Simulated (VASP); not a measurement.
Wanted: the native input for a VASP 6.6.1 run.

```
Task                   : relaxation of cell and atoms
Functional             : PBE
Potentials or basis    : VASP PAW PBE potentials, release 64 (Mn_pv, C)
Cutoff                 : 520 eV
k mesh                 : 6 × 6 × 8
Occupations            : gaussian, width 0.15 eV
Spin                   : collinear spin, ferromagnetic start
Starting moments       : [4.0, 4.0, 0.0] μB
Further INCAR settings : PREC = Normal; ALGO = Fast; EDIFF = 0.0001; IBRION = 2; EDIFFG = -0.08; NSW = 24; ISIF = 3
```

The structure of Mn2C lies in POSCAR:

```
Mn2C
1.0
    3.7763583200      0.0000000000      0.0000000000
    0.0000000000      3.7763583200      0.0000000000
    0.0000000000      0.0000000000      2.4876997600
Mn C
2 1
Direct
    0.0000000000      0.5000000000      0.5000000000
    0.5000000000      0.0000000000      0.5000000000
    0.0000000000      0.0000000000      0.0000000000
```

The cell was built by a generator and needn't be a form met in nature.

One way to write it, as run:

INCAR

```
PREC = Normal
ENCUT = 520
EDIFF = 1E-4
ISMEAR = 0
SIGMA = 0.15
LREAL = False
LASPH = True
NELM = 60
ALGO = Fast
ISIF = 3
LWAVE = False
LCHARG = False
ISPIN = 2
MAGMOM = 4 4 0
LORBIT = 11
LMAXMIX = 4
GGA = PE
IBRION = 2
NSW = 24
EDIFFG = -0.08
```

KPOINTS

```
Automatic mesh
0
Gamma
  6 6 8
```

Potentials or basis: VASP PAW PBE potentials, release 64 (Mn_pv, C).

The run is started by

```sh
$ cat potpaw_PBE.64/Mn_pv/POTCAR potpaw_PBE.64/C/POTCAR > POTCAR
$ mpirun -np 1 vasp_std > vasp.out
```

Results of the run:

```json
{
  "Relaxed volume": "9.93 Å³/atom",
  "Relaxed cell": "a = 3.426 Å, b = 3.426 Å, c = 2.539 Å, α = 90.00°, β = 90.00°, γ = 90.00°",
  "Space group after relaxing (to 0.05 Å)": "P4/mmm (No. 123)",
  "Energy gained by relaxing": "293.1 meV/atom",
  "Ionic steps": "10",
  "Pressure after relaxing": "0.3 GPa",
  "Band gap on the k mesh": "none (metal or under the smearing width)",
  "Net moment": "4.23 μB per cell",
  "Site moments": "Mn +2.14; C -0.13 μB",
  "Valence electrons inside the program's atomic spheres": "Mn 11.93; C 2.33"
}
```

Caveat: the volume moved by over 15 % at a fixed basis, so the end points are rough.

Run time: 2.1 min on 1 thread of Intel(R) Xeon(R) Platinum 8488C (Sapphire Rapids) (shared host), peak memory 0.17 GiB.
